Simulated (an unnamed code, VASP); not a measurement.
## Cross-check of Si5Ge8H11 (H-capped Ge nanowire along [112] with a Si core) between VASP and the unnamed code

Aim: how closely do two programs agree when they are given the same cell, functional and k mesh? Of the first pair: The structure shown is the start of the unnamed-code relaxation below; VASP solves that cell, so the two are compared at the walk's first step.

Method: plane waves, with VASP 6.6.1 beside it; PBEsol, in the unnamed code.

**1. The structure**

The cell holds 144 atoms: 48 Ge, 30 Si and 66 H. Its edges and angles: a = 20.500 Å, b = 20.410 Å, c = 20.789 Å, α = 90.0°, β = 90.0°, γ = 90.0°. It derives from Ge (diamond-structure). As first built, before any earlier steps moved the atoms or strained the cell (in the runner's words): round section of size parameter 5.53 A cut from diamond-structure Ge (a = 5.658 A) along [112], 3 periods, broken bonds capped with H, Si core of radius 3.04 A. Vacuum lies along a and b. The structure's axis is c. The cell carries charge −1.

**2. The unnamed code: relaxation, PBEsol**

The unnamed code runs on its PAW soft_1 files.

The two programs are compared at the cell with which this relaxation starts, whose forces are those of its first step.

input.yaml

```yaml
crystal:
  lattice:
    - [20.5001, 0.0, 0.0]
    - [0.0, 20.40996, 0.0]
    - [0.0, 0.0, 20.78882]
  atoms:
    - { symbol: Ge, position: [0.31049, 0.63823, 0.05577] }
    - { symbol: Ge, position: [0.31324, 0.67622, 0.16639] }
    - { symbol: Ge, position: [0.31024, 0.4882, 0.27429] }
    - { symbol: Ge, position: [0.31286, 0.51959, 0.0542] }
    - { symbol: Ge, position: [0.31049, 0.63815, 0.38915] }
    - { symbol: Ge, position: [0.31329, 0.67616, 0.49977] }
    - { symbol: Ge, position: [0.31015, 0.48852, 0.60756] }
    - { symbol: Ge, position: [0.31286, 0.51952, 0.38756] }
    - { symbol: Ge, position: [0.31044, 0.63825, 0.72249] }
    - { symbol: Ge, position: [0.31333, 0.67643, 0.83305] }
    - { symbol: Ge, position: [0.31018, 0.48837, 0.94091] }
    - { symbol: Ge, position: [0.31281, 0.51961, 0.72088] }
    - { symbol: Si, position: [0.49981, 0.63455, 0.05596] }
    - { symbol: Si, position: [0.49974, 0.67226, 0.16409] }
    - { symbol: Ge, position: [0.40774, 0.31919, 0.00531] }
    - { symbol: Ge, position: [0.40483, 0.36497, 0.11294] }
    - { symbol: Si, position: [0.40718, 0.48183, 0.11095] }
    - { symbol: Si, position: [0.40765, 0.52021, 0.21937] }
    - { symbol: Si, position: [0.40741, 0.63539, 0.2206] }
    - { symbol: Ge, position: [0.407, 0.67324, 0.99721] }
    - { symbol: Ge, position: [0.49966, 0.32485, 0.17022] }
    - { symbol: Ge, position: [0.4999, 0.3649, 0.28005] }
    - { symbol: Si, position: [0.49978, 0.48233, 0.27776] }
    - { symbol: Si, position: [0.49972, 0.51931, 0.05392] }
    - { symbol: Si, position: [0.49979, 0.6345, 0.38923] }
    - { symbol: Si, position: [0.49978, 0.67228, 0.49736] }
    - { symbol: Ge, position: [0.40798, 0.31926, 0.33861] }
    - { symbol: Ge, position: [0.40501, 0.36492, 0.4463] }
    - { symbol: Si, position: [0.4072, 0.4818, 0.4443] }
    - { symbol: Si, position: [0.40771, 0.52019, 0.55271] }
[... 108 atom lines left out ...]
    - { symbol: H, position: [0.65685, 0.32992, 0.63651] }
    - { symbol: H, position: [0.65723, 0.34249, 0.81502] }
    - { symbol: H, position: [0.59014, 0.74922, 0.66302] }
    - { symbol: H, position: [0.702, 0.41418, 0.93324] }
    - { symbol: H, position: [0.7478, 0.52471, 0.91059] }
    - { symbol: H, position: [0.7488, 0.49207, 0.75372] }
total_charge: -1
kpoints:
  mp_grid: { grid: [1, 1, 1] }
hamiltonian:
  xc: pbesol
  pseudopotentials: { kind: paw, paw: { folder: soft_1 }, xc_functional: pbe }
scf:
  occupations: { method: fermi_dirac, width: 0.01 }
  lower_state_search: "off"
output:
  forces: true
magnetization:
  spin_polarized: true
  initial_magnetization: 1
relax:
  f_tol: 0.05
  max_steps: 90
```

Launch:

```sh
$ dft run input.yaml --threads 16 --pin off --max-ram 31232MiB --backend cpu --events-out ev --progress --plain --runs-dir out
```

Numbers of over 12 decimals in the logs are rounded to 6 here.

What it wrote:

```text
Engine: dft, aarch64-unknown-linux-gnu
Pseudopotentials: kind: paw
Pseudopotential: Ge, paw, valence charge 14, recommended cutoff 420 eV (normal), soft_1/Ge.paw
Pseudopotential: Si, paw, valence charge 4, recommended cutoff 420 eV (normal), soft_1/Si.paw
Pseudopotential: H, paw, valence charge 1, recommended cutoff 420 eV (normal), soft_1/H.paw
Functional definition: PBEsol
  exchange = pbesol_x
  correlation = pbesol_c
Crystal: 144 atoms, lattice volume = 8698.172 Å³
Basis set: ecut = 420 eV, 170113 PW (Γ), exchange–correlation on 288×288×288 points (8 copies of the dense FFT grid, shifted against one another)
Bands: 574, of which v1, the nominal top of the filled ones, is band 430 counted from 1 (429 counted from 0)
Symmetry: 1 space group operations
Space group: P1 (ITA 1), of the structure as read, at distance tolerance 2.1e-4 Å
Magnetic group: BNS 1.1 (UNI 1), of the structure as read, at distance tolerance 2.1e-4 Å
k-points: 1
Non-local potential: Ge, projectors of the file, l = 0: 2, l = 1: 2, l = 2: 3, l = 3: 1
Non-local potential: Si, projectors of the file, l = 0: 2, l = 1: 2, l = 2: 1
Non-local potential: H, projectors of the file, l = 0: 2, l = 1: 1
PAW form: soft (Blöchl's): semilocal exchange-correlation on the pseudo side does not see the compensation charge
PAW frozen core: Ge, regenerated for the run's functional, and the local potential with it (the file was generated under x = pbe(κ = 0.804, μ = 0.219515), c = pbe(β = 0.066725))
PAW frozen core: Si, regenerated for the run's functional, and the local potential with it (the file was generated under x = pbe(κ = 0.804, μ = 0.219515), c = pbe(β = 0.066725))
PAW one-centre angular grid: Ge, 590 points (default); XC on 64 Gauss nodes
PAW one-centre angular grid: Si, 110 points (default); XC on 64 Gauss nodes
PAW one-centre angular grid: H, 110 points (default); XC on 64 Gauss nodes
Initial density: superposition of atomic densities (neutral atoms scaled as one to the charged cell's electrons: chi_scale 0, normalization atom)
Starting moments: Σ|m| = 1 μB on 144 of 144 sites
Initial wavefunctions: pseudopotential atomic-orbital guess
Functional: x = pbesol(κ = 0.804, μ = 0.123457), c = pbesol(β = 0.046)
SCF iter   1: F=—  HF=-223847.481074 eV  |F-HF|=—  |Δ(HF+E_count)|=         —  Δρ=1.44e-2 (↑1.42e-2 ↓1.44e-2)  dr2=6.07e1  dr2_m=7.76e-3  M=1.000 μB ∫|m|=1.026 μB  β_m=1.00  ethr=3.10e-3  ⟨swp⟩=8.0  Hψ=5102  notcnv=0  defer=170
preconditioner: auto → LDOS  [metal: Δε(μ)=0.000 eV  Ē_g=9.300 eV  σ=0.010 eV  W_gap=0.01  n_scr=932 (ndim 8)  ℏωp=7.8 eV  f_vac=0.670  D(μ)=50.01/eV (n_scr^D=170)]
spin=Collinear: LDOS preconditioning applied to the charge; magnetization (m = ρ↑ − ρ↓) channel mixes plain (no charge-response kernel on spin).
SCF iter   2: F=—  HF=-223837.065280 eV  |F-HF|=—  |Δ(HF+E_count)|=         —  Δρ=9.44e-3 (↑9.41e-3 ↓9.44e-3)  dr2=2.71e1  dr2_m=8.51e-5  M=0.949 μB ∫|m|=0.997 μB  β_m=0.30  ethr=3.10e-3  ⟨swp⟩=1.5  Hψ=1328  notcnv=0  defer=255
Mixer restart at iter 2: flushing history
preconditioner: auto → Resta (q_TF=auto, 1.855 Å⁻¹)  ε∞=1.7  [insulator: Δε(μ)=2.340 eV  Ē_g=9.186 eV  σ=0.010 eV  W_gap=0.51  n_scr=932 (ndim 8)  ℏωp=7.8 eV  f_vac=0.678  D(μ)=52.50/eV (n_scr^D=170)  ε∞_Penn≈1.7  vacuum switching on, ρ_ref=6.1e-3 e/Å³]
spin=Collinear: Resta preconditioning applied to the charge; magnetization (m = ρ↑ − ρ↓) channel mixes plain (no charge-response kernel on spin).
SCF iter   3: F=—  HF=-223832.491801 eV  |F-HF|=—  |Δ(HF+E_count)|=    4.57e0  Δρ=6.32e-3 (↑6.30e-3 ↓6.32e-3)  dr2=1.24e1  dr2_m=1.50e-4  M=0.959 μB ∫|m|=1.015 μB  β_m=0.30  ethr=3.10e-3  ⟨swp⟩=1.5  Hψ=889  notcnv=0  defer=255
SCF iter   4: F=—  HF=-223829.089713 eV  |F-HF|=—  |Δ(HF+E_count)|=    3.40e0  Δρ=8.63e-4 (↑8.63e-4 ↓8.59e-4)  dr2=2.54e-1  dr2_m=7.58e-5  M=0.963 μB ∫|m|=1.025 μB  β_m=0.30  ethr=1.45e-3  ⟨swp⟩=3.5  Hψ=1274  notcnv=0  defer=267
SCF iter   5: F=—  HF=-223829.108095 eV  |F-HF|=—  |Δ(HF+E_count)|=   1.84e-2  Δρ=5.68e-4 (↑5.68e-4 ↓5.61e-4)  dr2=7.85e-2  dr2_m=7.66e-5  M=0.969 μB ∫|m|=1.037 μB  β_m=0.30  ethr=2.96e-5  ⟨swp⟩=4.0  Hψ=1794  notcnv=0  defer=254
SCF iter   6: F=—  HF=-223829.143780 eV  |F-HF|=—  |Δ(HF+E_count)|=   3.57e-2  Δρ=2.30e-4 (↑2.30e-4 ↓2.28e-4)  dr2=1.33e-2  dr2_m=4.79e-5  M=0.973 μB ∫|m|=1.044 μB  β_m=0.30  ethr=9.14e-6  ⟨swp⟩=4.0  Hψ=1284  notcnv=0  defer=254
SCF iter   7: F=—  HF=-223829.156127 eV  |F-HF|=—  |Δ(HF+E_count)|=   1.23e-2  Δρ=1.11e-4 (↑1.11e-4 ↓9.79e-5)  dr2=5.67e-3  dr2_m=5.47e-5  M=0.976 μB ∫|m|=1.049 μB  β_m=0.30  ethr=1.55e-6  ⟨swp⟩=2.5  Hψ=1353  notcnv=0  defer=254
SCF iter   8: F=—  HF=-223829.157969 eV  |F-HF|=—  |Δ(HF+E_count)|=   1.84e-3  Δρ=5.17e-5 (↑5.17e-5 ↓4.46e-5)  dr2=1.19e-3  dr2_m=2.48e-5  M=0.979 μB ∫|m|=1.054 μB  β_m=0.30  ethr=6.60e-7  ⟨swp⟩=2.0  Hψ=1185  notcnv=0  defer=254
[...]
- { symbol: Si, position: [0.499807, 0.671723, 0.830337] }
    - { symbol: Ge, position: [0.408080, 0.319884, 0.672369] }
    - { symbol: Ge, position: [0.405013, 0.365953, 0.779931] }
    - { symbol: Si, position: [0.407216, 0.482886, 0.777464] }
    - { symbol: Si, position: [0.407698, 0.520124, 0.885981] }
    - { symbol: Si, position: [0.407509, 0.635197, 0.886925] }
    - { symbol: Ge, position: [0.407033, 0.672159, 0.663690] }
    - { symbol: Ge, position: [0.499636, 0.325210, 0.837368] }
    - { symbol: Ge, position: [0.499551, 0.365591, 0.947090] }
    - { symbol: Si, position: [0.499677, 0.482898, 0.944902] }
    - { symbol: Si, position: [0.499783, 0.519317, 0.720276] }
    - { symbol: Ge, position: [0.689310, 0.637903, 0.055465] }
    - { symbol: Ge, position: [0.686462, 0.675159, 0.166241] }
    - { symbol: Ge, position: [0.591177, 0.319626, 0.00579578] }
    - { symbol: Ge, position: [0.594364, 0.365765, 0.113328] }
    - { symbol: Si, position: [0.592287, 0.482697, 0.110805] }
    - { symbol: Si, position: [0.591758, 0.519985, 0.219302] }
    - { symbol: Si, position: [0.592066, 0.635063, 0.220221] }
    - { symbol: Ge, position: [0.592574, 0.672098, 0.997070] }
    - { symbol: Ge, position: [0.689400, 0.488977, 0.273912] }
    - { symbol: Ge, position: [0.686835, 0.519299, 0.054073] }
    - { symbol: Ge, position: [0.689329, 0.638041, 0.388772] }
    - { symbol: Ge, position: [0.686450, 0.675278, 0.499553] }
    - { symbol: Ge, position: [0.591455, 0.319632, 0.339233] }
    - { symbol: Ge, position: [0.594590, 0.365953, 0.446691] }
    - { symbol: Si, position: [0.592377, 0.482868, 0.444139] }
    - { symbol: Si, position: [0.591815, 0.520074, 0.552670] }
    - { symbol: Si, position: [0.592079, 0.635156, 0.553561] }
    - { symbol: Ge, position: [0.592552, 0.672077, 0.330340] }
    - { symbol: Ge, position: [0.689477, 0.489094, 0.607275] }
    - { symbol: Ge, position: [0.686886, 0.519444, 0.387340] }
    - { symbol: Ge, position: [0.689254, 0.638055, 0.722171] }
    - { symbol: Ge, position: [0.686564, 0.675027, 0.833045] }
    - { symbol: Ge, position: [0.591512, 0.319740, 0.672644] }
    - { symbol: Ge, position: [0.594421, 0.365939, 0.780151] }
    - { symbol: Si, position: [0.592312, 0.482863, 0.777515] }
    - { symbol: Si, position: [0.591738, 0.520040, 0.886052] }
    - { symbol: Si, position: [0.592055, 0.635121, 0.886954] }
    - { symbol: Ge, position: [0.592537, 0.672166, 0.663689] }
    - { symbol: Ge, position: [0.689353, 0.488869, 0.940644] }
    - { symbol: Ge, position: [0.686846, 0.519444, 0.720726] }
    - { symbol: H, position: [0.247629, 0.662657, 0.021349] }
    - { symbol: H, position: [0.313819, 0.750969, 0.167957] }
    - { symbol: H, position: [0.250137, 0.653206, 0.200824] }
    - { symbol: H, position: [0.251640, 0.525522, 0.243228] }
    - { symbol: H, position: [0.296425, 0.415102, 0.266457] }
    - { symbol: H, position: [0.250481, 0.492371, 0.087244] }
    - { symbol: H, position: [0.247631, 0.662570, 0.354742] }
    - { symbol: H, position: [0.313879, 0.750955, 0.501228] }
    - { symbol: H, position: [0.250190, 0.653236, 0.534180] }
    - { symbol: H, position: [0.295962, 0.415406, 0.599594] }
    - { symbol: H, position: [0.251836, 0.526130, 0.576544] }
    - { symbol: H, position: [0.250576, 0.492277, 0.420617] }
    - { symbol: H, position: [0.247614, 0.662727, 0.688082] }
    - { symbol: H, position: [0.250194, 0.653646, 0.867585] }
    - { symbol: H, position: [0.314074, 0.751173, 0.834441] }
    - { symbol: H, position: [0.296392, 0.415190, 0.933081] }
    - { symbol: H, position: [0.251637, 0.525637, 0.909935] }
    - { symbol: H, position: [0.250547, 0.492338, 0.753939] }
    - { symbol: H, position: [0.499752, 0.745534, 0.162701] }
    - { symbol: H, position: [0.342819, 0.329723, 0.970098] }
    - { symbol: H, position: [0.419508, 0.245017, 0.011119] }
    - { symbol: H, position: [0.342389, 0.342743, 0.148587] }
    - { symbol: H, position: [0.409173, 0.748185, 0.995947] }
    - { symbol: H, position: [0.499626, 0.249105, 0.170488] }
[...]
- { symbol: H, position: [0.686420, 0.750706, 0.835036] }
    - { symbol: H, position: [0.579908, 0.245047, 0.677904] }
    - { symbol: H, position: [0.656595, 0.329674, 0.636719] }
    - { symbol: H, position: [0.656910, 0.342718, 0.815472] }
    - { symbol: H, position: [0.590486, 0.748174, 0.662593] }
    - { symbol: H, position: [0.702823, 0.414868, 0.933144] }
    - { symbol: H, position: [0.747809, 0.525195, 0.909868] }
    - { symbol: H, position: [0.749000, 0.492285, 0.753922] }
```

Wall time 3.9 min (16 threads of Arm Neoverse V2, shared host); peak memory 21 GiB.

In the SCF lines HF is the Harris–Foulkes energy and dr2 the Hartree energy of the density residual, in eV; the loop may stop once dr2 is under the threshold and the program's other checks hold. Hψ counts applications of the Hamiltonian.

**3. VASP: single point, PBEsol, start cell, pair 1**

The same cell, functional, mesh and smearing now go to VASP, with its own data sets.

Lines of VASP's logs that name or quote its potential files are left out.

INCAR

```
SYSTEM = Si5Ge8H11
PREC = Accurate
ENCUT = 410
EDIFF = 1E-06
NELM = 200
ISMEAR = -1
SIGMA = 0.01
LREAL = Auto
ALGO = Normal
GGA = PS
NELECT = 859
NBANDS = 530
ISPIN = 2
MAGMOM = 0 0 0 0 0 0 0 0 0 0 0 0 0 0 0 0 -0 0 0 0 0 -0 0 0 0 0 -0 0 0 0 0 0 0 0 0 0 0 0 0 0 0 0 0 0 0 0 0 0 0 0 0.01 0.01 0.01 0.01 0 0 0 0.01 0.01 0.01 0.01 0 0 0 0.01 0.01 0.01 0.01 0 0.01 0.01 0.01 0.01 0.01 0.01 0.01 0.01 0.01 0 0 0 0 0 0 0 0 0 0 0 0 0 0 0 0 0 0 -0 -0 0 -0 0 -0 -0 -0 0 -0 -0 -0 -0 -0 0 -0 -0 -0 0 0 0 0 -0 -0 0 0 0 0 0 0 0 0 -0 -0 -0 0 0 0 0 0 0 0 -0 -0 -0 0 0 0
LORBIT = 11
LWAVE = .FALSE.
LCHARG = .FALSE.
ISIF = 2
LASPH = .TRUE.
GGA_COMPAT = .FALSE.
```

POSCAR

```
Si5Ge8H11
1.0
   20.5001000000      0.0000000000      0.0000000000
    0.0000000000     20.4099600000      0.0000000000
    0.0000000000      0.0000000000     20.7888200000
Ge Si H
48 30 66
Direct
    0.3104911683      0.6382276104      0.0557703612
    0.3132423744      0.6762188657      0.1663923205
    0.3102423891      0.4881979191      0.2742916625
    0.3128618885      0.5195894553      0.0542022106
    0.3104911683      0.6381492173      0.3891514766
    0.3132911547      0.6761600709      0.4997686256
    0.3101497066      0.4885212906      0.6075621416
    0.3128618885      0.5195208614      0.3875592746
    0.3104423881      0.6382521083      0.7224892995
    0.3133301789      0.6764295471      0.8330487252
    0.3101789747      0.4883694040      0.9409095851
    0.3128082302      0.5196090536      0.7208778565
    0.4077394744      0.3191921983      0.0053105467
    0.4048321716      0.3649688681      0.1129405132
    0.4069980146      0.6732399280      0.9972090768
    0.4996609773      0.3248512001      0.1702213016
    0.4999000005      0.3649002742      0.2800495651
    0.4079784977      0.3192607923      0.3386098874
    0.4050077804      0.3649198725      0.4462975773
    0.4069394783      0.6732105305      0.3305478618
    0.4999292686      0.3249785889      0.5035206423
    0.5000317072      0.3649492699      0.6134018189
    0.4079004493      0.3193881811      0.6717120067
    0.4047882693      0.3650276630      0.7794093171
    0.4069199662      0.6732399280      0.6638904950
    0.4996121970      0.3249687897      0.8367382083
    0.4995097585      0.3649492699      0.9466097643
    0.6891576139      0.6380022303      0.0558088434
    0.6863576275      0.6761208743      0.1664019410
    0.5913093107      0.3190697091      0.0051710487
[... 108 atom lines left out ...]
    0.6568504544      0.3299222536      0.6365103936
    0.6572309403      0.3424896472      0.8150198039
    0.5901385847      0.7492224385      0.6630198347
    0.7020014537      0.4141801356      0.9332420022
    0.7478012302      0.5247095046      0.9105904039
    0.7488012254      0.4920685783      0.7537176232
```

KPOINTS

```
Automatic mesh
0
Gamma
1 1 1
0 0 0
```

Potentials, in the order of the species: Ge_d, Si and H (PBE family, release 64).

Launch:

```sh
$ export OMP_NUM_THREADS=3
$ mpirun -np 1 vasp_gam
```

What it wrote:

```text
[banner, memory and clock lines left out]
running    1 mpi-ranks, on    1 nodes
[...]
Offloading initialized ...    1 GPUs detected
[...]
|                                                                             |
|               ----> ADVICE to this user running VASP <----                  |
|                                                                             |
|     You enforced a specific xc type in the INCAR file but a different       |
|     [... a line on the potential file left out ...]
|     I HOPE YOU KNOW WHAT YOU ARE DOING!                                     |
|                                                                             |

 LDA part: xc-table for (Slater+PW92), standard interpolation
 POSCAR, INCAR and KPOINTS ok, starting setup
[...]
entering main loop
       N       E                     dE             d eps       ncg     rms          rms(c)
DAV:   1     0.902862619181E+04    0.90286E+04   -0.36124E+05  2264   0.175E+03
DAV:   2     0.112624927278E+04   -0.79024E+04   -0.76999E+04  2840   0.393E+02
DAV:   3    -0.484034599325E+03   -0.16103E+04   -0.15649E+04  2988   0.197E+02
DAV:   4    -0.629018405254E+03   -0.14498E+03   -0.14358E+03  2456   0.624E+01
DAV:   5    -0.634794025509E+03   -0.57756E+01   -0.57446E+01  3016   0.122E+01BRMIX: very serious problems
 the old and the new charge density differ
 old charge density:   858.00000 new  859.00001
    0.338E+01
DAV:   6    -0.619129917996E+03    0.15664E+02   -0.75089E+00  2480   0.513E+00    0.193E+01
DAV:   7    -0.611267955235E+03    0.78620E+01   -0.17910E+01  2416   0.729E+00    0.235E+00
DAV:   8    -0.611137951733E+03    0.13000E+00   -0.21301E+00  2536   0.714E+00    0.150E+00
DAV:   9    -0.611064258541E+03    0.73693E-01   -0.44605E-01  2696   0.379E+00    0.993E-01
[...]
DAV:  30    -0.610996732691E+03   -0.35886E-05   -0.10455E-07  1560   0.148E-03    0.138E-04
DAV:  31    -0.610996735309E+03   -0.26174E-05   -0.98845E-08  1456   0.861E-04    0.101E-04
DAV:  32    -0.610996735975E+03   -0.66619E-06   -0.37875E-08  1576   0.819E-04
   1 F= -.61099674E+03 E0= -.61098958E+03  d E =-.143023E-01  mag=     0.9871
```

From OUTCAR (step 3):

```text
 magnetization (x)
# of ion       s       p       d       tot
------------------------------------------
    1        0.002   0.001   0.001   0.004
    2        0.000  -0.000   0.001   0.001
    3        0.001   0.001   0.001   0.002
    4        0.001   0.001   0.001   0.003
    5        0.002   0.001   0.001   0.003
    6        0.000  -0.000   0.001   0.001
[...]
142        0.000   0.000   0.000   0.000
  143        0.000   0.000   0.000   0.000
  144        0.000   0.000   0.000   0.000
--------------------------------------------------
tot          0.098   0.108   0.031   0.236
```

**4. Differences**

Known differences besides the potentials themselves: VASP starts from the moments at which the unnamed code ended; the cutoff is 420 eV in the unnamed code and 410 eV in VASP (PREC = Accurate, projectors in real space); the unnamed code makes its cores anew for this functional, VASP keeps those of its PBE data sets. Total energies have different zeros and are not compared.

Forces on 10 of the 144 atoms, those with the largest forces and the largest differences (eV/Å; atoms numbered as in POSCAR):

| atom | unnamed code x, y, z | VASP x, y, z |
| --- | --- | --- |
| Ge2 | 0.056, -0.081, -0.013 | 0.041, -0.069, -0.007 |
| Ge3 | 0.045, 0.090, -0.005 | 0.027, 0.081, -0.009 |
| Ge6 | 0.059, -0.079, -0.019 | 0.044, -0.067, -0.013 |
| Si54 | -0.001, 0.070, 0.183 | 0.000, 0.061, 0.184 |
| Si56 | 0.001, -0.002, 0.159 | 0.002, 0.006, 0.150 |
| Si57 | 0.001, -0.092, -0.125 | 0.002, -0.095, -0.127 |
| Si61 | 0.003, 0.075, 0.179 | 0.002, 0.064, 0.181 |
| Si62 | 0.001, -0.051, -0.145 | 0.000, -0.052, -0.148 |
| Si68 | 0.001, 0.072, 0.178 | 0.001, 0.061, 0.179 |
| Si69 | 0.000, -0.056, -0.145 | 0.001, -0.055, -0.146 |

The forces differ by 8.3 meV/Å r.m.s., which is 21.7 % of the r.m.s. force of 0.038 eV/Å (both taken over all components). At the cell compared the moments add up to 1.05 μB in the unnamed code and 0.23 μB in VASP, so unlike magnetic states are compared. Where the cell holds vacuum, a pressure given here is an average over it and none of the material. The cell carries a charge of -1 e against a uniform background, so its pressure also hangs on how the neutralising background is counted, and in a defect's cell a gap may be the spacing between its levels.

**5. The unnamed code: relaxation, PBEsol**

This run makes the geometry at which the two programs are then compared.

The structure compared here is the end of the unnamed-code relaxation.

This is the run of step 2 again, met here at its other cell.

[end of part 1 of 2]

[Lines on the potential files, build, host, timing and source positions are cut from VASP's logs without a mark.]

[Logs are printed without paths, hosts, clocks, repeated set-up lines and the standing remarks that a program may print on its own settings, such as how far it seeks lower states.]

[Hosts, paths, dates, database ids (printed as entryN), source tags and the programs' standing remarks are cut or masked in the printed files.]

[VASP runs that did not converge can be left out without a line of their own.]
